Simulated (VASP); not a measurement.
Wanted: the native input for a VASP 6.6.1 run.

| Quantity | Value |
| --- | --- |
| Task | single point |
| Functional | PBE |
| Dispersion | D4 |
| Potentials or basis | VASP PAW PBE potentials, release 64 (Cu, C) |
| Cutoff | 520 eV |
| k mesh | 12 × 12 × 1 |
| Occupations | fermi-dirac, width 0.05 eV |
| Spin | no spin polarisation |
| Further INCAR settings | ALGO = Normal; EDIFF = 1e-06 |

The structure of Cu5C2 lies in POSCAR:

```
Cu5C2
1.0
    2.5560000000      0.0000000000      0.0000000000
   -1.2780000000      2.2135609321      0.0000000000
    0.0000000000      0.0000000000     23.9480000000
Cu C
5 2
Direct
    0.0000000000      0.0000000000      0.2714214131
    0.3333333333      0.6666666667      0.3585685652
    0.6666666667      0.3333333333      0.4457157174
    0.0000000000      0.0000000000      0.5328628696
    0.3333333333      0.6666666667      0.6200100217
    0.3333333333      0.6666666667      0.7285785869
    0.6666666667      0.3333333333      0.7285785869
```

The cell was built by a generator and needn't be a form met in nature.

The input as run:

INCAR

```
SYSTEM = Cu5C2
ALGO = Normal ; EDIFF = 1E-6
ENCUT = 520 ; GGA = PE
ISIF = 2 ; ISMEAR = -1
IVDW = 13 ; LASPH = .TRUE.
LCHARG = .FALSE. ; LREAL = .FALSE.
LWAVE = .FALSE. ; NELM = 80
PREC = Accurate ; SIGMA = 0.05
```

KPOINTS

```
k-points
0
G
  12 12 1
  0 0 0
```

Potentials or basis: VASP PAW PBE potentials, release 64 (Cu, C).

Run with:

```sh
$ cat potpaw_PBE.64/Cu/POTCAR potpaw_PBE.64/C/POTCAR > POTCAR
$ mpirun -np 1 vasp_std > vasp.out
```

Results of the run:

* Largest force: 0.338 eV/Å
* Band gap on the k mesh: none (metal or under the smearing width)
* Dispersion energy per atom: -0.397 eV

It took 120 s on 1 thread of Intel(R) Xeon(R) 6975P-C (Granite Rapids) (shared host), peak memory 0.29 GiB.
